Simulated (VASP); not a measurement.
Consider the following.

```
CELL_PARAMETERS angstrom
      0.00000     1.84296     1.84296
      1.84296     0.00000     1.84296
      1.84296     1.84296     0.00000
ATOMIC_POSITIONS crystal
  Co 0.00000 0.00000 0.00000
  H  0.50000 0.50000 0.50000
```

The numbers are results of PBEsol GGA, VASP's PBE PAW potentials (set 64) (plane waves; VASP), not measurements. Numerical set-up: 300 eV cut-off, 15×15×15 Γ-centred mesh, Gaussian smearing of 0.20 eV, potentials Co H.

At this cut-off the stress carries a Pulay error, which pulls relaxed volumes low. The run has a spin-polarised start.

What does the run give for the cell moment, energy per atom (σ→0), pressure, band gap (on the k-mesh) with the smallest direct gap where there is one?

```yaml
band gap (on the k-mesh): none (metal, semimetal or under 0.01 eV)
cell_moment: 1.16 μB
energy per atom (σ→0): -5.577 eV/atom
pressure: -83.3 kbar
```

Give the moment on each site (PAW-sphere projection).

```tsv
site	moment (μB)
Co1	1.19
H2	-0.01
```

Only differences to runs with the same potentials and settings are physical.

The structure comes from a computed database's CoH entry (Fm-3m); how it stands against other phases isn't given here. The cell was not relaxed at this level.
